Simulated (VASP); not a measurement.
These are AM05 GGA, VASP's PBE PAW potentials (set 64) (plane waves; VASP) values and carry that method's errors.

VASP input:

KPOINTS:
```
Automatic mesh
0
Gamma
6 6 4
0 0 0
```

**INCAR**
```
! general
SYSTEM  = ZnS
PREC    = Accurate
ENCUT   = 520
LREAL   = .FALSE.
LASPH   = .TRUE.

! electronic loop
EDIFF   = 1E-6
NELM    = 100
ALGO    = Normal
LMAXMIX = 4

! smearing
ISMEAR  = 0
SIGMA   = 0.05

! functional
GGA     = AM

! ions
IBRION  = 2
NSW     = 60
ISIF    = 3
EDIFFG  = -0.02

! output
LWAVE   = .FALSE.
LCHARG  = .FALSE.
```

POSCAR:
```
ZnS
1.0
  1.9009913230  -3.2926135143   0.0000000000
  1.9009913230   3.2926135143   0.0000000000
  0.0000000000   0.0000000000   6.2243113059
Zn S
2 2
Cartesian
  1.9009913230  -1.0975400332   3.1128282240
  1.9009913230   1.0975400332   0.0006725711
  1.9009913230  -1.0975400332   5.4455998216
  1.9009913230   1.0975400332   2.3334441686
```

POTCAR, in this order: Zn S (PBE.64 set). Program: vasp_std.

Output

File OUTCAR:
```
 ion  position               nearest neighbor table
   1  0.667  0.333  0.500-   4 2.33   4 2.33   4 2.33   3 2.33
   2  0.333  0.667  0.000-   3 2.33   3 2.33   3 2.33   4 2.33
   3  0.667  0.333  0.875-   2 2.33   2 2.33   2 2.33   1 2.33
   4  0.333  0.667  0.375-   1 2.33   1 2.33   1 2.33   2 2.33
  LATTYP: Found a hexagonal cell.
 ALAT       =     3.8019826097
 C/A-ratio  =     1.6371225081
 Subroutine PRICEL returns:
 Original cell was already a primitive cell.
 Subroutine GETGRP returns: Found 12 space group operations
The static configuration has the point symmetry C_3v.
 The point group associated with its full space group is C_6v.
The dynamic configuration has the point symmetry C_3v.
 Subroutine INISYM returns: Found 12 space group operations
 Subroutine IBZKPT returns following result:
 Found     21 irreducible k-points:

 Following reciprocal coordinates:
            Coordinates               Weight
  0.000000  0.000000  0.000000      1.000000
  0.166667  0.000000  0.000000      6.000000
  0.333333  0.000000  0.000000      6.000000
  0.500000 -0.000000  0.000000      3.000000
  0.166667  0.166667  0.000000      6.000000
  0.333333  0.166667  0.000000     12.000000
  0.333333  0.333333  0.000000      2.000000
  0.000000  0.000000  0.250000      2.000000
  0.166667  0.000000  0.250000     12.000000
  0.333333  0.000000  0.250000     12.000000
  0.500000 -0.000000  0.250000      6.000000
  0.166667  0.166667  0.250000     12.000000
  0.333333  0.166667  0.250000     24.000000
  0.333333  0.333333  0.250000      4.000000
  0.000000  0.000000  0.500000      1.000000
  0.166667  0.000000  0.500000      6.000000
  0.333333  0.000000  0.500000      6.000000
  0.500000 -0.000000  0.500000      3.000000
  0.166667  0.166667  0.500000      6.000000
  0.333333  0.166667  0.500000     12.000000
  0.333333  0.333333  0.500000      2.000000
   k-points           NKPTS =     21   k-points in BZ     NKDIM =     21   number of bands    NBANDS=     22
   number of dos      NEDOS =    301   number of ions     NIONS =      4
   total plane-waves  NPLWV =  37632
   dimension x,y,z NGX =    28 NGY =   28 NGZ =   48
   dimension x,y,z NGXF=    56 NGYF=   56 NGZF=   96
   ions per type =               2   2
   PREC   = accura    normal or accurate (medium, high low for compatibility)
   ISTART =      0    job   : 0-new  1-cont  2-samecut
   ICHARG =      2    charge: 1-file 2-atom 10-const
   ISPIN  =      1    spin polarized calculation?
   LNONCOLLINEAR =      F non collinear calculations
   LSORBIT =      F    spin-orbit coupling
   INIWAV =      1    electr: 0-lowe 1-rand  2-diag
   ENCUT  =  520.0 eV  38.22 Ry    6.18 a.u.   7.07  7.07 11.57*2*pi/ulx,y,z
   NELM   =    100;   NELMIN=  2; NELMDL= -5     # of ELM steps
   EDIFF  = 0.1E-05   stopping-criterion for ELM
   LREAL  =      F    real-space projection
   NLSPLINE    = F    spline interpolate recip. space projectors
   LMAXMIX     =    4 max onsite mixed and CHGCAR
   VOSKOWN=      0    Vosko Wilk Nusair interpolation
   EDIFFG = -.2E-01   stopping-criterion for IOM
   NSW    =     60    number of steps for IOM
   NBLOCK =      1;   KBLOCK =     60    inner block; outer block
   IBRION =      2    ionic relax: 0-MD 1-quasi-New 2-CG
   NFREE  =      1    steps in history (QN), initial steepest desc. (CG)
   ISIF   =      3    stress and relaxation
   ISYM   =      2    0-nonsym 1-usesym 2-fastsym
   TEIN   =    0.0    initial temperature
   TEBEG  =    0.0;   TEEND  =   0.0 temperature during run
   SMASS  =  -3.00    Nose mass-parameter (am)
   PSTRESS=    0.0 pullay stress
   NELECT =      36.0000    total number of electrons
   EFERMI =   0.00;   METHOD = LEGACY
   ISMEAR =     0;   SIGMA  =   0.05  broadening in eV -4-tet -1-fermi 0-gaus
...
```

**OSZICAR**
```
       N       E                     dE             d eps       ncg     rms          rms(c)
DAV:   1     0.237617677802E+03    0.23762E+03   -0.17586E+04   924   0.198E+03
DAV:   2     0.762281826340E+01   -0.22999E+03   -0.22451E+03   960   0.380E+02
DAV:   3    -0.145467328288E+02   -0.22170E+02   -0.22080E+02  1140   0.120E+02
DAV:   4    -0.150570269528E+02   -0.51029E+00   -0.50988E+00  1062   0.186E+01
DAV:   5    -0.150662190403E+02   -0.91921E-02   -0.91910E-02  1128   0.247E+00    0.101E+01
DAV:   6    -0.142548840541E+02    0.81133E+00   -0.20164E+00  1334   0.452E+01    0.769E+00
DAV:   7    -0.142882281938E+02   -0.33344E-01   -0.19470E+00   966   0.812E+00    0.313E+00
DAV:   8    -0.142684357055E+02    0.19792E-01   -0.10606E-01  1262   0.462E+00    0.104E+00
DAV:   9    -0.142688792552E+02   -0.44355E-03   -0.24620E-02  1234   0.266E+00    0.261E-01
DAV:  10    -0.142690507598E+02   -0.17150E-03   -0.14433E-03  1082   0.488E-01    0.177E-01
DAV:  11    -0.142693783759E+02   -0.32762E-03   -0.57036E-04  1020   0.189E-01    0.100E-01
DAV:  12    -0.142693804955E+02   -0.21196E-05   -0.36816E-05  1168   0.655E-02    0.189E-02
DAV:  13    -0.142693865202E+02   -0.60248E-05   -0.11577E-05  1020   0.252E-02    0.105E-02
DAV:  14    -0.142693869264E+02   -0.40612E-06   -0.12466E-06   834   0.133E-02
   1 F= -.14269387E+02 E0= -.14269387E+02  d E =-.142694E+02
       N       E                     dE             d eps       ncg     rms          rms(c)
DAV:   1    -0.142756380789E+02   -0.62516E-02   -0.89085E-02  1080   0.561E+00    0.583E-01
DAV:   2    -0.142703805678E+02    0.52575E-02   -0.22159E-02  1080   0.380E+00    0.224E-01
DAV:   3    -0.142697458061E+02    0.63476E-03   -0.91862E-04  1020   0.232E-01    0.108E-01
DAV:   4    -0.142695792744E+02    0.16653E-03   -0.12115E-04  1086   0.882E-02    0.593E-02
DAV:   5    -0.142695521376E+02    0.27137E-04   -0.28784E-05  1562   0.106E-01    0.759E-03
DAV:   6    -0.142695527405E+02   -0.60283E-06   -0.19248E-05  1026   0.521E-02    0.543E-03
DAV:   7    -0.142695524269E+02    0.31356E-06   -0.40451E-06   864   0.180E-02
   2 F= -.14269552E+02 E0= -.14269552E+02  d E =-.165501E-03
       N       E                     dE             d eps       ncg     rms          rms(c)
DAV:   1    -0.142700063890E+02   -0.45365E-03   -0.63120E-03  1080   0.150E+00    0.156E-01
DAV:   2    -0.142696280725E+02    0.37832E-03   -0.15685E-03  1068   0.988E-01    0.604E-02
DAV:   3    -0.142695816865E+02    0.46386E-04   -0.66093E-05  1026   0.601E-02    0.292E-02
DAV:   4    -0.142695692594E+02    0.12427E-04   -0.81949E-06  1078   0.229E-02    0.155E-02
DAV:   5    -0.142695667798E+02    0.24796E-05   -0.85069E-07   594   0.275E-02    0.177E-03
DAV:   6    -0.142695669690E+02   -0.18922E-06   -0.25492E-06   726   0.191E-02
   3 F= -.14269567E+02 E0= -.14269567E+02  d E =-.180043E-03
```

**OUTCAR**
```
------------------------ aborting loop because EDIFF is reached ----------------------------------------
  FORCE on cell =-STRESS in cart. coord.  units (eV):
  Direction    XX          YY          ZZ          XY          YZ          ZX
  --------------------------------------------------------------------------------------
  Total        0.0034764      0.0034764      0.0320917      0.0000000      0.0000000      0.0000000
  in kB        0.0716924      0.0716924      0.6618095      0.0000000      0.0000000      0.0000000
  external PRESSURE =       0.2683981 kB  Pullay stress =       0.0000000 kB
  volume of cell :       77.69
      direct lattice vectors                 reciprocal lattice vectors
     1.898807525 -3.288831066  0.000000000     0.263323161 -0.152029700  0.000000000
     1.898807525  3.288831066  0.000000000     0.263323161  0.152029700 -0.000000000
     0.000000000  0.000000000  6.220399383     0.000000000  0.000000000  0.160761382
  FREE ENERGIE OF THE ION-ELECTRON SYSTEM (eV)
  ---------------------------------------------------
  free  energy   TOTEN  =       -14.2695669690 eV

  energy  without entropy=      -14.2695669690  energy(sigma->0) =      -14.26956697

 reached required accuracy - stopping structural energy minimisation
```
(Selected blocks of OUTCAR.)

File CONTCAR:
```
ZnS
   1.00000000000000
     1.8988075253000558   -3.2888310658745885    0.0000000000000000
     1.8988075253000558    3.2888310658745885    0.0000000000000000
     0.0000000000000000    0.0000000000000000    6.2203993828809558
  Zn              S
     2     2
Direct
     0.6666669999999968    0.3333330000000032    0.5001155371758171
     0.3333330000000032    0.6666669999999968    0.0001155371758171
     0.6666669999999968    0.3333330000000032    0.8748844628241829
     0.3333330000000032    0.6666669999999968    0.3748844628241829
```

The compound is ZnS in the wurtzite structure, the high-temperature form. This run relaxes it. Symmetry was kept, so distortions that lower it aren't found. The start is the result of an earlier pass.
